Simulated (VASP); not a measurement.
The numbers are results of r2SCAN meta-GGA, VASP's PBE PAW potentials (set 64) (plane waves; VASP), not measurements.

The input files of a VASP run:

**KPOINTS**
```
Regular mesh
0
gamma
1 1 1
0 0 0
```

File POSCAR:
```
Mg atom
1
   12.0000000000     0.0000000000     0.0000000000
    0.0000000000    12.5000000000     0.0000000000
    0.0000000000     0.0000000000    13.0000000000
Mg
1
Direct
  0.0000000000   0.0000000000   0.0000000000
```

### INCAR
```
ALGO=All
EDIFF=1E-6
ENCUT=520
ISMEAR=0
ISPIN=2
ISYM=0
LASPH=.True.
LCHARG=.False.
LMIXTAU=.True.
LORBIT=10
LREAL=.False.
LWAVE=.False.
MAGMOM=0
METAGGA=R2SCAN
NELM=200
NUPDOWN=0
PREC=Normal
SIGMA=0.01
SYSTEM=Mg atom
```

POTCAR, in this order: Mg (PBE.64 set). Program: vasp_gam. Read from the step before: WAVECAR.

The run wrote:

OSZICAR:
```
       N       E                     dE             d eps       ncg     rms           ort
SDA:   1    -0.242591229497E+01   -0.24259E+01    0.00000E+00     5   0.346E-01   0.000E+00
CGA:   2    -0.243608679513E+01   -0.10175E-01   -0.10147E-01     5   0.669E-03   0.312E-03
CGA:   3    -0.243640177156E+01   -0.31498E-03   -0.31953E-03     5   0.853E-04  -0.181E-04
CGA:   4    -0.243643482807E+01   -0.33057E-04   -0.35040E-04     5   0.104E-04  -0.109E-04
CGA:   5    -0.243643965005E+01   -0.48220E-05   -0.55588E-05     5   0.332E-05  -0.205E-05
CGA:   6    -0.243644065642E+01   -0.10064E-05   -0.10133E-05     5   0.225E-06   0.554E-07
SDA:   7    -0.243644070824E+01   -0.51824E-07   -0.57058E-07     5   0.627E-07   0.898E-07
   1 F= -.24364407E+01 E0= -.24364407E+01  d E =-.153231E-11  mag=     0.0000
```

File OUTCAR:
```
------------------------ aborting loop because EDIFF is reached ----------------------------------------
  FORCE on cell =-STRESS in cart. coord.  units (eV):
  Direction    XX          YY          ZZ          XY          YZ          ZX
  --------------------------------------------------------------------------------------
  Total       -0.0026036     -0.0016603     -0.0015979     -0.0000000     -0.0000235      0.0000050
  in kB       -0.0021392     -0.0013642     -0.0013129     -0.0000000     -0.0000193      0.0000041
  external PRESSURE =      -0.0016054 kB  Pullay stress =       0.0000000 kB
  volume of cell :     1950.00
      direct lattice vectors                 reciprocal lattice vectors
    12.000000000  0.000000000  0.000000000     0.083333333  0.000000000  0.000000000
     0.000000000 12.500000000  0.000000000     0.000000000  0.080000000  0.000000000
     0.000000000  0.000000000 13.000000000     0.000000000  0.000000000  0.076923077
 POSITION                                       TOTAL-FORCE (eV/Angst)
 -----------------------------------------------------------------------------------
      0.00000      0.00000      0.00000        -0.000000      0.000000      0.000000
 -----------------------------------------------------------------------------------
    total drift:                               -0.000000      0.000000      0.000000
  FREE ENERGIE OF THE ION-ELECTRON SYSTEM (eV)
  ---------------------------------------------------
  free  energy   TOTEN  =        -2.4364407082 eV

  energy  without entropy=       -2.4364407082  energy(sigma->0) =       -2.43644071

 total charge

# of ion       s       p       d       tot
------------------------------------------
    1        0.350   0.000   0.000   0.350

 magnetization (x)

# of ion       s       p       d       tot
------------------------------------------
    1       -0.000   0.000  -0.000  -0.000
```
(Selected blocks of OUTCAR.)

OUTCAR:
```
 val. band max:       -4.7346551588   @ k =   0.0000   0.0000   0.0000

 cond. band min:      -1.0718919375   @ k =   0.0000   0.0000   0.0000


 Fermi energy:        -4.6889401257

 spin component 1

 k-point     1 :       0.0000    0.0000    0.0000
  band No.  band energies     occupation
      1      -4.7347      1.00000
      2      -1.0719      0.00000
      3      -1.0702      0.00000
      4      -1.0677      0.00000
      5       0.3817      0.00000

 Fermi energy:        -4.6889401257

 spin component 2

 k-point     1 :       0.0000    0.0000    0.0000
  band No.  band energies     occupation
      1      -4.7347      1.00000
      2      -1.0719      0.00000
      3      -1.0702      0.00000
      4      -1.0677      0.00000
      5       0.3817      0.00000
```

The atom is in its ground state, the closed-shell 3s² singlet.

The cell is a free atom in a box.
